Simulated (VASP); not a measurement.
# TmTa (P1) in VASP: notebook

One crystal, TmTa, is run at these levels: PBE; tasks: single point.

All numbers are computed with VASP 6.6.1; they aren't measurements. Logs are shortened: lines on timing, memory, paths and dates and some standing lists are left out, and cuts for length are marked.

**1. Starting point**

The typed cell holds 2 atoms: a = 3.361 Å, b = 3.364 Å, c = 3.395 Å, α = 90.36°, β = 87.39°, γ = 87.62°.

The cell was built by a generator and needn't be a form met in nature.

**2. Single point, PBE, collinear spin, twin_end start**

INCAR reads:

```
SYSTEM = TmTa
PREC = Accurate
ENCUT = 520
EDIFF = 1E-6
ISMEAR = -1
SIGMA = 0.1
LREAL = .FALSE.
LASPH = .TRUE.
NELM = 150
ALGO = Normal
ISIF = 2
LWAVE = .FALSE.
LCHARG = .FALSE.
ISPIN = 2
MAGMOM = -0.09 1.44
LORBIT = 11
LMAXMIX = 6
GGA = PE
NBANDS = 28
```

KPOINTS reads:

```
Automatic mesh
0
Gamma
  5 5 5
  0.5 0 0.5
```

POSCAR reads:

```
TmTa
1.0
    3.3590690000      0.0700990000      0.0769680000
    0.0700990000      3.3636730000     -0.0114400000
    0.0769680000     -0.0114400000      3.3943460000
Ta Tm
1 1
Direct
    0.5086210000      0.4975580000      0.5054110000
    0.9765970000      0.9846410000      0.0026870000
```

Potentials or basis: VASP PAW PBE potentials, release 64 (Ta_pv, Tm).

On the command line:

```sh
> cat potpaw_PBE.64/Ta_pv/POTCAR potpaw_PBE.64/Tm/POTCAR > POTCAR
> mpirun -np 1 vasp_std > vasp.out
```

OUTCAR:

```text
SYSTEM = TmTa
   PREC = Accurate
   ENCUT = 520
   EDIFF = 1E-6
   ISMEAR = -1
   LREAL = .FALSE.
   LASPH = .TRUE.
   NELM = 150
   ISIF = 2
   ISPIN = 2
   LORBIT = 11
   GGA = PE

 ion  position               nearest neighbor table
   1  0.509  0.498  0.505-   2 2.80   2 2.84   2 2.86   2 2.89   2 2.90   2 2.98   2 3.01   2 3.10

   2  0.977  0.985  0.003-   1 2.80   1 2.84   1 2.86   1 2.89   1 2.90   1 2.98   1 3.01   1 3.10

  LATTYP: Found a triclinic cell.
 ALAT       =     7.5178013715
 B/A-ratio  =     0.9837013437
 C/A-ratio  =     1.3846132511
 COS(alpha) =     0.0017640125
 COS(beta)  =     0.6166262871
 COS(gamma) =     0.7855536291

  Lattice vectors:

 A1 = (  -0.2171660000,  -6.7159060000,  -3.3714660000)
 A2 = (   3.2188710000,  -6.6572470000,   0.0998480000)
 A3 = (  -6.9421730000,  -3.4809910000,  -6.9311880000)

Analysis of symmetry for initial positions (statically):
=====================================================================
 Subroutine PRICEL returns:
 Original cell was already a primitive cell.

 Routine SETGRP: Setting up the symmetry group for a
 triclinic supercell.

 Subroutine GETGRP returns: Found  1 space group operations
 (whereof  1 operations were pure point group operations)
 out of a pool of  2 trial point group operations.

The static configuration has the point symmetry C_1 .

Analysis of symmetry for dynamics (positions and initial velocities):
=====================================================================
 Subroutine PRICEL returns:
 Original cell was already a primitive cell.

 Routine SETGRP: Setting up the symmetry group for a
 triclinic supercell.

 Subroutine GETGRP returns: Found  1 space group operations
 (whereof  1 operations were pure point group operations)
 out of a pool of  2 trial point group operations.

The dynamic configuration has the point symmetry C_1 .

Analysis of structural, dynamic, and magnetic symmetry:
=====================================================================
 Subroutine PRICEL returns:
 Original cell was already a primitive cell.

 Routine SETGRP: Setting up the symmetry group for a
 triclinic supercell.

 Subroutine GETGRP returns: Found  1 space group operations
 (whereof  1 operations were pure point group operations)
 out of a pool of  2 trial point group operations.

The overall configuration has the point symmetry C_1 .

 Subroutine INISYM returns: Found  1 space group operations
 (whereof  1 operations are pure point group operations),
 and found     1 'primitive' translations

----------------------------------------------------------------------------------------

                                     Primitive cell

  volume of cell :      38.3149

  direct lattice vectors                    reciprocal lattice vectors
     3.359069000  0.070099000  0.076968000     0.297986919 -0.006233104 -0.006777967
     0.070099000  3.363673000 -0.011440000    -0.006233104  0.297427847  0.001143762
     0.076968000 -0.011440000  3.394346000    -0.006777967  0.001143762  0.294765110

  length of vectors
     3.360681849  3.364422803  3.395237799     0.298129160  0.297495351  0.294845246

  position of ions in fractional coordinates (direct lattice)
     0.508621000  0.497558000  0.505411000
     0.976597000  0.984641000  0.002687000

  ion indices of the primitive-cell ions
   primitive index   ion index
                 1           1
                 2           2

----------------------------------------------------------------------------------------

 KPOINTS: Automatic mesh

Automatic generation of k-mesh.
 Grid dimensions read from file:
 generate k-points for:    5    5    5

 Generating k-lattice:

  Cartesian coordinates                     Fractional coordinates (reciprocal lattice)
     0.059597384 -0.001246621 -0.001355593     0.200000000  0.000000000  0.000000000
    -0.001246621  0.059485569  0.000228752     0.000000000  0.200000000  0.000000000
    -0.001355593  0.000228752  0.058953022     0.000000000  0.000000000  0.200000000

  Length of vectors
     0.059625832  0.059499070  0.058969049

  Shift w.r.t. Gamma in fractional coordinates (k-lattice)
     0.500000000  0.000000000  0.500000000

 Subroutine IBZKPT returns following result:
 ===========================================

 Found     63 irreducible k-points:

 Following reciprocal coordinates:
            Coordinates               Weight
  0.100000  0.000000  0.100000      2.000000
  0.300000  0.000000  0.100000      2.000000
  0.500000  0.000000  0.100000      2.000000
 -0.300000 -0.000000  0.100000      2.000000
 -0.100000 -0.000000  0.100000      2.000000
  0.100000  0.200000  0.100000      2.000000
[... 16 lines left out ...]
  0.500000 -0.200000  0.100000      2.000000
 -0.300000 -0.200000  0.100000      2.000000
 [... further k-points ...]
   k-points           NKPTS =     63   k-points in BZ     NKDIM =     63   number of bands    NBANDS=     28
   number of dos      NEDOS =    301   number of ions     NIONS =      2
   total plane-waves  NPLWV =  21952
   dimension x,y,z NGX =    28 NGY =   28 NGZ =   28
   dimension x,y,z NGXF=    56 NGYF=   56 NGZF=   56
   ions per type =               1   1
   NGX,Y,Z   is equivalent  to a cutoff of  13.85, 13.84, 13.71 a.u.
   NGXF,Y,Z  is equivalent  to a cutoff of  27.70, 27.67, 27.42 a.u.
 SYSTEM =  TmTa
   PREC   = accura    normal or accurate (medium, high low for compatibility)
   ISTART =      0    job   : 0-new  1-cont  2-samecut
   ICHARG =      2    charge: 1-file 2-atom 10-const
   ISPIN  =      2    spin polarized calculation?
   LNONCOLLINEAR =      F non collinear calculations
   LSORBIT =      F    spin-orbit coupling
   LASPH  =      T    aspherical Exc in radial PAW
   ENCUT  =  520.0 eV  38.22 Ry    6.18 a.u.   6.25  6.26  6.31*2*pi/ulx,y,z
   NELM   =    150;   NELMIN=  2; NELMDL= -5     # of ELM steps
   EDIFF  = 0.1E-05   stopping-criterion for ELM
   LREAL  =      F    real-space projection
   EDIFFG = 0.1E-04   stopping-criterion for IOM
   NSW    =      0    number of steps for IOM
   IBRION =     -1    ionic relax: 0-MD 1-quasi-New 2-CG
   NFREE  =      0    steps in history (QN), initial steepest desc. (CG)
   ISIF   =      2    stress and relaxation
   ISYM   =      2    0-nonsym 1-usesym 2-fastsym
   POTIM  = 0.5000    time-step for ionic-motion
   TEBEG  =    0.0;   TEEND  =   0.0 temperature during run
   PSTRESS=    0.0 pullay stress
   NELECT =      34.0000    total number of electrons
   NUPDOWN=      -1.0000    fix difference up-down
   EMIN   =  10.00;   EMAX   =-10.00  energy-range for DOS
   EFERMI =   0.00;   METHOD = LEGACY
   ISMEAR =    -1;   SIGMA  =   0.10  broadening in eV -4-tet -1-fermi 0-gaus
   EFERMI_NEDOS =   21; number of points for ismear=-14 and -15
   IALGO  =     38    algorithm
   IMIX   =      4    mixing-type and parameters
     AMIX     =   0.40;   BMIX     =  1.00
     AMIX_MAG =   1.60;   BMIX_MAG =  1.00
  volume/ion in A,a.u.               =      19.16       129.28
  Fermi-wavevector in a.u.,A,eV,Ry     =   1.573181  2.972880 33.673019  2.474897
  Thomas-Fermi vector in A             =   2.674504
   LORBIT       =     11    0 simple, 1 ext, 2 COOP (PROOUT), +10 PAW based schemes
   GGA     = PE    functional components
   LHFCALC =     F    Hartree Fock is set to
   AEXX    =    0.0000 exact exchange contribution
   IVDW    =     0    specifies the selected vdW correction
   LEPSILON=     F    determine dielectric tensor
   LRPA    =     F    only Hartree local field effects (RPA)
 spin polarized calculation
  energy-cutoff  :      520.00
  volume of cell :       38.31
 maximum number of plane-waves:      1040
 NGX is ok and might be reduce to    28
   NGX = 13   NGY = 13   NGZ = 13

 number of electron      33.9999998 magnetization      -0.3742505

 number of electron      33.9999998 magnetization       1.1230385

 Free energy of the ion-electron system (eV)
  ---------------------------------------------------
  ext. energy  EPLUGINS =         0.00000000
  ---------------------------------------------------
  free energy    TOTEN  =       -14.08878700 eV

  energy without entropy =      -13.86744430  energy(sigma->0) =      -13.97811565

 E-fermi :   4.5909     XC(G=0): -12.4851

 val. band max:        4.5905535702   @ k =   0.3000  -0.2000   0.3000
 cond. band min:       4.5934654519   @ k =   0.5000  -0.4000   0.1000
 fundamental gap:      0.0029118816
 Fermi energy:         4.5909131288

 spin component 1

 k-point     1 :       0.1000    0.0000    0.1000
  band No.  band energies     occupation
      1     -45.1458      1.00000
      2     -29.4376      1.00000
      3     -29.3898      1.00000
      4     -29.3624      1.00000
      5     -18.1908      1.00000
      6     -18.1752      1.00000
[... 20 lines left out ...]
     27      16.0608      0.00000
[... 691 lines left out ...]
      6     -18.2833      1.00000
[... 20 lines left out ...]
     27      17.4197      0.00000
     28      18.8699      0.00000

 [... further k-points ...]

 spin component 2

 k-point     1 :       0.1000    0.0000    0.1000
  band No.  band energies     occupation
      1     -44.6016      1.00000
      2     -29.4875      1.00000
      3     -29.4413      1.00000
      4     -29.4138      1.00000
      5     -17.8299      1.00000
      6     -17.8068      1.00000
[... 20 lines left out ...]
     27      16.1108      0.00000
[... 691 lines left out ...]
      6     -17.9209      1.00000
[... 20 lines left out ...]
     27      17.4627      0.00000
     28      18.8258      0.00000

 [... further k-points ...]

------------------------ aborting loop because EDIFF is reached ----------------------------------------

  FORCE on cell =-STRESS in cart. coord.  units (eV):
  Direction    XX          YY          ZZ          XY          YZ          ZX
  --------------------------------------------------------------------------------------
  -------------------------------------------------------------------------------------
  Total        3.9456880      3.9550187      4.2553643     -0.4397927      0.0863508     -0.5635119
  in kB      164.9930377    165.3832103    177.9424740    -18.3903880      3.6108473    -23.5638366
  external PRESSURE =     169.4395740 kB  Pullay stress =       0.0000000 kB

 VOLUME and BASIS-vectors are now :
 -----------------------------------------------------------------------------
  energy-cutoff  :      520.00
  volume of cell :       38.31
      direct lattice vectors                 reciprocal lattice vectors
     3.359069000  0.070099000  0.076968000     0.297986919 -0.006233104 -0.006777967
     0.070099000  3.363673000 -0.011440000    -0.006233104  0.297427847  0.001143762
     0.076968000 -0.011440000  3.394346000    -0.006777967  0.001143762  0.294765110

 POSITION                                       TOTAL-FORCE (eV/Angst)
 -----------------------------------------------------------------------------------
      1.78227      1.70349      1.74900        -0.759364     -0.252714     -0.002689
      3.34969      3.38044      0.07302         0.759364      0.252714      0.002689
 -----------------------------------------------------------------------------------
    total drift:                               -0.000309     -0.000068      0.000255

  FREE ENERGIE OF THE ION-ELECTRON SYSTEM (eV)
  ---------------------------------------------------
  free  energy   TOTEN  =       -14.0887869956 eV

  energy  without entropy=      -13.8674442959  energy(sigma->0) =      -13.97811565

 total charge

# of ion       s       p       d       f       tot
--------------------------------------------------
    1        0.408   6.076   2.459   0.000   8.943
    2        2.242   6.031   0.853  12.355  21.481
--------------------------------------------------
tot          2.650  12.107   3.312  12.355  30.424

 magnetization (x)

# of ion       s       p       d       f       tot
--------------------------------------------------
    1       -0.005  -0.005  -0.079   0.000  -0.090
    2        0.004  -0.029   0.007   1.280   1.262
--------------------------------------------------
tot         -0.002  -0.034  -0.072   1.280   1.172
```

It took 18 min on 1 thread of Intel Xeon Platinum 8259CL at 2.50GHz (Skylake/Cascade Lake), shared host; peak memory 0.29 GiB.

What came out:

* Free energy: -14.0888 eV
* Pressure: 16.9 GPa
* Largest force: 0.800 eV/Å
* Band gap on the k mesh: none (metal or under the smearing width)
* Net moment: 1.12 μB per cell
* Site moments: Ta -0.09; Tm +1.26 μB
* Valence electrons inside the program's atomic spheres: Ta 8.94; Tm 21.48

Forces in eV/Å, atoms in the order of the input:
```
Ta  -0.759 -0.253 -0.003
Tm   0.759  0.253  0.003
```

Stress tensor (GPa, compression positive):
```
16.50 -1.84 -2.36
-1.84 16.54  0.36
-2.36  0.36 17.79
```

Levels at points of the mesh, in eV from the Fermi level:
Spin up:
```tsv
k point	band 13	band 14	band 15	band 16	band 17	band 18	band 19	band 20	band 21	band 22
(0.50, 0.00, 0.50)	-1.25	-1.24	-1.22	-1.10	-0.76	-0.60	2.30	2.99	3.79	4.12
```
Spin down:
| k point | band 13 | band 14 | band 15 | band 16 | band 17 | band 18 | band 19 | band 20 | band 21 | band 22 |
| --- | --- | --- | --- | --- | --- | --- | --- | --- | --- | --- |
| (0.50, 0.00, 0.50) | -0.48 | -0.44 | -0.30 | -0.20 | -0.17 | -0.03 | 2.33 | 3.02 | 3.76 | 4.08 |

Caveat: the k mesh is coarse (spacing up to 0.37 Å⁻¹), so the values aren't converged; the magnetic or orbital state may not be the lowest; so large a pressure means that the cell lies far from this level's equilibrium, or that cutoff or potentials fall short; without U or exact exchange the f levels are misplaced, which can close gaps and shift moments and volumes. The state reached can hang on the start; a lower one may exist.

**3. Single point, PBE**

INCAR reads:

```
SYSTEM = TmTa
PREC     = Accurate       ! precision mode
ENCUT    = 520            ! plane-wave cutoff, eV
EDIFF    = 1E-6           ! SCF threshold, eV
ISMEAR   = -1             ! smearing method
SIGMA    = 0.1            ! smearing width, eV
LREAL    = .FALSE.        ! projectors in reciprocal space
LASPH    = .TRUE.         ! aspherical terms in the spheres
NELM     = 100            ! most SCF steps
ALGO     = Normal         ! electronic algorithm
ISIF     = 2              ! what is computed and relaxed
LWAVE    = .FALSE.        ! write WAVECAR
LCHARG   = .FALSE.        ! write CHGCAR
GGA      = PE             ! functional
NBANDS   = 24             ! bands
```

KPOINTS is that of step 2.

POSCAR is that of step 2.

Potentials or basis: VASP PAW PBE potentials, release 64 (Ta_pv, Tm).

On the command line:

```sh
> cat potpaw_PBE.64/Ta_pv/POTCAR potpaw_PBE.64/Tm/POTCAR > POTCAR
> mpirun -np 1 vasp_std > vasp.out
```

Wall time 1.8 min (1 thread of Intel Xeon Platinum 8259CL at 2.50GHz (Skylake/Cascade Lake), shared host); peak memory 0.22 GiB.

Results (log left out):

* Free energy: -13.9749 eV
* Pressure: 14.5 GPa
* Largest force: 0.747 eV/Å
* Band gap on the k mesh: none (metal or under the smearing width)

Forces in eV/Å, atoms in the order of the input:
```
Ta  -0.707 -0.243  0.005
Tm   0.707  0.243 -0.005
```

Stress tensor (GPa, compression positive):
```
13.91 -1.71 -2.25
-1.71 14.09  0.35
-2.25  0.35 15.47
```

Levels at points of the mesh, in eV from the Fermi level:
```csv
k point,band 13,band 14,band 15,band 16,band 17,band 18,band 19,band 20,band 21,band 22
"(0.50, 0.00, 0.50)",-0.49,-0.47,-0.42,-0.40,-0.33,-0.28,2.37,3.05,3.78,4.09
```

Caveat: the k mesh is coarse (spacing up to 0.37 Å⁻¹), so the values aren't converged; without U or exact exchange the f levels are misplaced, which can close gaps and shift moments and volumes.
